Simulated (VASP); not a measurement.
The input files of a VASP run:

File POSCAR:
```
TlBr
1
    4.0698000000     0.0000000000     0.0000000000
    0.0000000000     4.0698000000     0.0000000000
    0.0000000000     0.0000000000     4.0698000000
Tl Br
1 1
Direct
  0.0000000000   0.0000000000   0.0000000000
  0.5000000000   0.5000000000   0.5000000000
```

**KPOINTS**
```
Automatic mesh
0
Gamma
5 5 5
0 0 0
```

INCAR:
```
SYSTEM = TlBr
PREC = Accurate
ENCUT = 180
EDIFF = 1E-6
NELM = 100
ALGO = Normal
LREAL = .FALSE.
LASPH = .TRUE.
ISMEAR = 0
SIGMA = 0.05
GGA = PE
LMAXMIX = 4
LWAVE = .FALSE.
LCHARG = .FALSE.
ISIF = 3
IBRION = 2
NSW = 40
EDIFFG = -0.01
```

POTCAR, in this order: Tl_d Br (PBE.64 set). Program: vasp_std.

Output

standard output:
```
...
DAV:   5    -0.140277319451E+00   -0.33027E+00   -0.83697E-01   292   0.721E+00    0.870E+00
DAV:   6    -0.171477464168E+00   -0.31200E-01   -0.39255E-01   316   0.633E+00    0.245E+00
DAV:   7    -0.168031897547E+00    0.34456E-02   -0.40773E-02   292   0.196E+00    0.485E-01
DAV:   8    -0.168714987700E+00   -0.68309E-03   -0.16024E-03   304   0.369E-01    0.354E-01
DAV:   9    -0.169163445506E+00   -0.44846E-03   -0.29057E-04   316   0.153E-01    0.735E-02
DAV:  10    -0.169167642059E+00   -0.41966E-05   -0.59019E-05   310   0.732E-02    0.125E-02
DAV:  11    -0.169167457441E+00    0.18462E-06   -0.27585E-06   254   0.151E-02
   2 F= -.16916746E+00 E0= -.16826978E+00  d E =0.521519E+01
 trial-energy change:    5.215193  1 .order    4.582764   -7.511636   16.677164
 bond charge predicted
       N       E                     dE             d eps       ncg     rms          rms(c)
DAV:   1    -0.615768797678E+02   -0.61408E+02   -0.12821E+03   280   0.387E+02    0.419E+01
DAV:   2    -0.184005878847E+02    0.43176E+02   -0.60915E+01   286   0.571E+01    0.204E+01
DAV:   3    -0.724520751382E+01    0.11155E+02   -0.24172E+01   280   0.373E+01    0.211E+01
DAV:   4    -0.655406456894E+01    0.69114E+00   -0.91157E-01   286   0.858E+00    0.648E+00
DAV:   5    -0.642678917828E+01    0.12728E+00   -0.39977E-01   292   0.520E+00    0.785E-01
DAV:   6    -0.642676431510E+01    0.24863E-04   -0.14074E-02   286   0.947E-01    0.373E-01
DAV:   7    -0.642686879240E+01   -0.10448E-03   -0.20414E-03   298   0.397E-01    0.192E-01
DAV:   8    -0.642690420718E+01   -0.35415E-04   -0.14550E-04   286   0.861E-02    0.275E-02
DAV:   9    -0.642690524938E+01   -0.10422E-05   -0.28889E-05   322   0.487E-02    0.194E-02
DAV:  10    -0.642690600328E+01   -0.75390E-06   -0.40347E-06   286   0.173E-02
   3 F= -.64269060E+01 E0= -.64269060E+01  d E =-.104255E+01
 ZBRENT: interpolating
 bond charge predicted
       N       E                     dE             d eps       ncg     rms          rms(c)
DAV:   1    -0.645330935569E+01   -0.26404E-01   -0.45942E-01   280   0.570E+00    0.777E-01
DAV:   2    -0.643347341800E+01    0.19836E-01   -0.35881E-02   280   0.152E+00    0.305E-01
DAV:   3    -0.643016619486E+01    0.33072E-02   -0.11843E-02   280   0.897E-01    0.189E-01
DAV:   4    -0.643013482676E+01    0.31368E-04   -0.22266E-04   292   0.958E-02    0.192E-02
DAV:   5    -0.643013310149E+01    0.17253E-05   -0.20210E-05   316   0.364E-02    0.982E-03
DAV:   6    -0.643013271574E+01    0.38575E-06   -0.61293E-07   170   0.644E-03
   4 F= -.64301327E+01 E0= -.64301327E+01  d E =-.104577E+01
 ZBRENT: interpolating
 bond charge predicted
       N       E                     dE             d eps       ncg     rms          rms(c)
DAV:   1    -0.643371612079E+01   -0.35830E-02   -0.72088E-02   280   0.227E+00    0.308E-01
DAV:   2    -0.643061096650E+01    0.31052E-02   -0.55696E-03   280   0.598E-01    0.121E-01
DAV:   3    -0.643009048796E+01    0.52048E-03   -0.18600E-03   280   0.356E-01    0.766E-02
DAV:   4    -0.643008959568E+01    0.89229E-06   -0.34574E-05   280   0.377E-02    0.792E-03
DAV:   5    -0.643008941138E+01    0.18430E-06   -0.36994E-06   280   0.158E-02
   5 F= -.64300894E+01 E0= -.64300894E+01  d E =-.104573E+01
 ZBRENT: accuracy reached
 bond charge predicted
       N       E                     dE             d eps       ncg     rms          rms(c)
DAV:   1    -0.643541240261E+01   -0.53228E-02   -0.10661E-01   280   0.277E+00    0.374E-01
DAV:   2    -0.643084609382E+01    0.45663E-02   -0.81215E-03   280   0.716E-01    0.148E-01
DAV:   3    -0.643006425529E+01    0.78184E-03   -0.27640E-03   280   0.433E-01    0.943E-02
DAV:   4    -0.643004452424E+01    0.19731E-04   -0.50269E-05   280   0.455E-02    0.102E-02
DAV:   5    -0.643004364572E+01    0.87852E-06   -0.63970E-06   304   0.207E-02
   6 F= -.64300436E+01 E0= -.64300436E+01  d E =0.457657E-04
 trial-energy change:    0.000046  1 .order    0.000049   -0.000521    0.000618
 bond charge predicted
       N       E                     dE             d eps       ncg     rms          rms(c)
DAV:   1    -0.643178860409E+01   -0.17441E-02   -0.31307E-02   280   0.150E+00    0.204E-01
DAV:   2    -0.643043171145E+01    0.13569E-02   -0.24243E-03   280   0.393E-01    0.801E-02
DAV:   3    -0.643020430931E+01    0.22740E-03   -0.81225E-04   280   0.235E-01    0.504E-02
DAV:   4    -0.643020531841E+01   -0.10091E-05   -0.15071E-05   280   0.249E-02    0.525E-03
DAV:   5    -0.643020527248E+01    0.45925E-07   -0.15826E-06   158   0.104E-02
   7 F= -.64302053E+01 E0= -.64302053E+01  d E =-.115861E-03
 reached required accuracy - stopping structural energy minimisation
```

**OUTCAR**
```
------------------------ aborting loop because EDIFF is reached ----------------------------------------
  FORCE on cell =-STRESS in cart. coord.  units (eV):
  Direction    XX          YY          ZZ          XY          YZ          ZX
  --------------------------------------------------------------------------------------
  Total        0.0017988      0.0017988      0.0017988      0.0000000      0.0000000      0.0000000
  in kB        0.0536451      0.0536451      0.0536451      0.0000000      0.0000000      0.0000000
  external PRESSURE =       0.0536451 kB  Pullay stress =       0.0000000 kB
  volume of cell :       53.72
      direct lattice vectors                 reciprocal lattice vectors
     3.773270619  0.000000000  0.000000000     0.265022073 -0.000000000 -0.000000000
     0.000000000  3.773270619  0.000000000    -0.000000000  0.265022073 -0.000000000
     0.000000000  0.000000000  3.773270619    -0.000000000 -0.000000000  0.265022073
  FREE ENERGIE OF THE ION-ELECTRON SYSTEM (eV)
  ---------------------------------------------------
  free  energy   TOTEN  =        -6.4302052725 eV

  energy  without entropy=       -6.4302052725  energy(sigma->0) =       -6.43020527

 reached required accuracy - stopping structural energy minimisation
```
(Selected blocks of OUTCAR.)

From input and log, find the fault in this run and mend it.

The cause: ENCUT is too low for a cell relaxation, so Pulay stress biases the volume. The run ends without an error. Against the sound run, the energy per atom (σ→0) falls by 0.442 eV/atom; the pressure goes up by 0.04 GPa; the band gap drops by 0.22 eV; the volume falls by 19 %. To mend it, set ENCUT = 400.

The mended run (PBE GGA, plane waves, VASP's PBE PAW potentials (set 64)) converges, and its OSZICAR ends with
```
   3 F= -.55456759E+01 E0= -.55456759E+01  d E =-.107066E-02
```

The compound is TlBr in the CsCl type structure.
